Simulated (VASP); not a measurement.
Level of theory: PBEsol GGA, VASP's PBE PAW potentials (set 64) (plane waves; VASP).

Input for VASP

**INCAR**
```
PREC  =  Accurate
EDIFF  =  1E-6
NSW  =  40
LREAL  =  .FALSE.   ! projection in real space or not
IBRION  =  2   ! conjugate gradients
NELM  =  100   ! most electronic steps
ENCUT  =  500
ISIF  =  3   ! ions, shape and volume
LCHARG  =  .FALSE.
ISMEAR  =  1
EDIFFG  =  -0.02   ! ionic stop
ALGO  =  Normal
LWAVE  =  .FALSE.
SYSTEM  =  Mg2Ge
LMAXMIX  =  4   ! l cut-off of mixed one-centre charges
GGA  =  PS   ! PBEsol
PSTRESS  =  200
SIGMA  =  0.1   ! width (eV)
LASPH  =  .TRUE.   ! aspherical one-centre terms
```

### KPOINTS
```
kpoints
0
G
9 9 9
```

File POSCAR:
```
Mg2Ge
1
    0.0000000000     3.0332859145     3.0332859145
    3.0332859145     0.0000000000     3.0332859145
    3.0332859145     3.0332859145     0.0000000000
Mg Ge
2 1
Direct
  0.2500000000   0.2500000000   0.2500000000
  0.7500000000   0.7500000000   0.7500000000
  0.0000000000   0.0000000000   0.0000000000
```

POTCAR, in this order: Mg Ge_d (PBE.64 set). Program: vasp_std.

Output of the run:

**OSZICAR**
```
       N       E                     dE             d eps       ncg     rms          rms(c)
DAV:   1     0.770774724729E+02    0.77077E+02   -0.89837E+03   965   0.244E+03
DAV:   2     0.916188532365E-01   -0.76986E+02   -0.74548E+02   945   0.422E+02
DAV:   3    -0.929785318930E+01   -0.93895E+01   -0.92890E+01  1115   0.989E+01
DAV:   4    -0.954305213788E+01   -0.24520E+00   -0.24511E+00  1070   0.167E+01
DAV:   5    -0.954805799682E+01   -0.50059E-02   -0.50057E-02  1101   0.258E+00    0.362E+00
DAV:   6    -0.911433255884E+01    0.43373E+00   -0.51932E-01  1115   0.382E+00    0.191E+00
DAV:   7    -0.900675668917E+01    0.10758E+00   -0.30203E-01  1075   0.401E+00    0.489E-01
DAV:   8    -0.900514630812E+01    0.16104E-02   -0.14455E-02  1125   0.208E+00    0.122E-01
DAV:   9    -0.900491584536E+01    0.23046E-03   -0.98625E-04  1125   0.604E-01    0.292E-02
DAV:  10    -0.900490269167E+01    0.13154E-04   -0.76944E-05  1005   0.924E-02    0.637E-03
DAV:  11    -0.900490386642E+01   -0.11748E-05   -0.77223E-06  1150   0.419E-02    0.447E-03
DAV:  12    -0.900490356503E+01    0.30139E-06   -0.25073E-06  1032   0.162E-02
   1 F= -.20372034E+01 E0= -.20372008E+01  d E =-.203720E+01
       N       E                     dE             d eps       ncg     rms          rms(c)
DAV:   1    -0.131217310337E+02   -0.41168E+01   -0.55901E+01  1095   0.121E+02    0.139E+01
DAV:   2    -0.900943962562E+01    0.41123E+01   -0.89037E+00  1075   0.767E+01    0.608E+00
DAV:   3    -0.808671161563E+01    0.92273E+00   -0.52657E-01  1090   0.113E+01    0.236E+00
DAV:   4    -0.793481256892E+01    0.15190E+00   -0.66184E-02   935   0.307E+00    0.825E-01
DAV:   5    -0.793413728817E+01    0.67528E-03   -0.48468E-03  1115   0.149E+00    0.216E-01
DAV:   6    -0.793395173866E+01    0.18555E-03   -0.30343E-04  1165   0.249E-01    0.516E-02
DAV:   7    -0.793393314152E+01    0.18597E-04   -0.11187E-04  1165   0.210E-01    0.162E-02
DAV:   8    -0.793393389867E+01   -0.75715E-06   -0.42548E-06  1035   0.264E-02
   2 F= -.20654084E+01 E0= -.20653727E+01  d E =-.282050E-01
       N       E                     dE             d eps       ncg     rms          rms(c)
DAV:   1    -0.965685916749E+01   -0.17229E+01   -0.16105E+01  1140   0.909E+01    0.576E+00
DAV:   2    -0.881456546532E+01    0.84229E+00   -0.13779E+00  1080   0.210E+01    0.294E+00
DAV:   3    -0.858874870495E+01    0.22582E+00   -0.31909E-01  1115   0.932E+00    0.824E-01
DAV:   4    -0.856495137564E+01    0.23797E-01   -0.26312E-02  1080   0.280E+00    0.300E-01
DAV:   5    -0.856418126898E+01    0.77011E-03   -0.82678E-04  1131   0.286E-01    0.122E-01
DAV:   6    -0.856414582274E+01    0.35446E-04   -0.11529E-04  1130   0.220E-01    0.272E-02
DAV:   7    -0.856414024063E+01    0.55821E-05   -0.10317E-05  1115   0.456E-02    0.742E-03
DAV:   8    -0.856413977466E+01    0.46597E-06   -0.28801E-06   770   0.357E-02
   3 F= -.21988015E+01 E0= -.21987012E+01  d E =-.161598E+00
```

File OUTCAR:
```
------------------------ aborting loop because EDIFF is reached ----------------------------------------
  FORCE on cell =-STRESS in cart. coord.  units (eV):
  Direction    XX          YY          ZZ          XY          YZ          ZX
  --------------------------------------------------------------------------------------
  Total        6.3240007      6.3240007      6.3240007     -0.0000000      0.0000000      0.0000000
  in kB      198.7011669    198.7011669    198.7011669     -0.0000000      0.0000000      0.0000000
  external PRESSURE =      -1.2988331 kB  Pullay stress =     200.0000000 kB
  volume of cell :       50.99
      direct lattice vectors                 reciprocal lattice vectors
    -0.000000000  2.943228812  2.943228812    -0.169881457  0.169881457  0.169881457
     2.943228812 -0.000000000  2.943228812     0.169881457 -0.169881457  0.169881457
     2.943228812  2.943228812  0.000000000     0.169881457  0.169881457 -0.169881457
  FREE ENERGIE OF THE ION-ELECTRON SYSTEM (eV)
  ---------------------------------------------------
  free  energy   TOTEN  =        -8.5641397747 eV

  energy  without entropy=       -8.5638389390  energy(sigma->0) =       -8.56403950
  enthalpy is  TOTEN    =        -2.1988015077 eV   P V=        6.3653382669

 reached required accuracy - stopping structural energy minimisation
```
(Selected blocks of OUTCAR.)

### CONTCAR
```
Mg2Ge
   1.00000000000000
    -0.0000000000000000    2.9432288123936878    2.9432288123936878
     2.9432288123936878   -0.0000000000000000    2.9432288123936878
     2.9432288123936878    2.9432288123936878    0.0000000000000000
  Mg              Ge
     2     1
Direct
     0.2500000000000000    0.2500000000000000    0.2500000000000000
     0.7500000000000000    0.7500000000000000    0.7500000000000000
     0.0000000000000000    0.0000000000000000    0.0000000000000000
```

Energy and stress use the plane-wave basis of the starting cell.

The compound is Mg2Ge in the antifluorite structure. This run relaxes it under an external pressure of 20 GPa. Symmetry was kept, so distortions that lower it aren't found.
